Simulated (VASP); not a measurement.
Method: optB88-vdW, VASP's PBE PAW potentials (set 64) (plane waves; VASP). For the first row: Settings: 520 eV cut-off, 13×13×13 Γ-centred mesh, first-order Methfessel-Paxton smearing of 0.10 eV, potentials Al Fe.

```tsv
system	energy (eV/atom)
FeAl (CsCl type)	-4.3040
Al (fcc)	-2.2528
Fe (bcc)	-5.6491
```

The references are the elements' solids at the same level; no temperature or zero-point terms are added. Fe is ferromagnetic; FeAl was run without magnetic moments, and a ferromagnetic state of it was not tried.

Task: What is the formation energy per atom of FeAl?

Result: The references average (1×(-2.2528) + 1×(-5.6491))/2 = -3.9509 eV, so the formation energy is -4.3040 − (-3.9509) = -0.353 eV/atom.
